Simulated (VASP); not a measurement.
The cell holds one HfN (rock salt) (100) slab, with vacuum along c, ions free to move until forces fall under 0.03 eV/Å, no reconstruction beyond this cell, dipole correction on.

```
CELL_PARAMETERS angstrom
      3.19035     0.00000     0.00000
      0.00000     3.19035     0.00000
      0.00000     0.00000    23.99661
ATOMIC_POSITIONS crystal
  Hf 0.00000 0.50000 0.36330
  Hf 0.50000 0.00000 0.45430
  Hf 0.00000 0.50000 0.54570
  Hf 0.50000 0.00000 0.63670
  N  0.00000 0.50000 0.45151
  N  0.50000 0.00000 0.35723
  N  0.00000 0.50000 0.64277
  N  0.50000 0.00000 0.54849
```

These are r2SCAN meta-GGA, VASP's PBE PAW potentials (set 64) (plane waves; VASP) values and carry that method's errors. Numerical set-up: 450 eV cut-off, 9×9×1 Γ-centred mesh, first-order Methfessel-Paxton smearing of 0.10 eV, potentials Hf_pv N.

Unless said otherwise, spin-orbit coupling is left out, though it shifts the bands of the heavy elements here.

```yaml
surface_energy: 109 meV/Å²
work_function: 2.12 eV
band gap (on the k-mesh): none (metal, semimetal or under 0.01 eV)
```

The cell is a thin slab with vacuum, built from HfN (rock salt): (100) face.
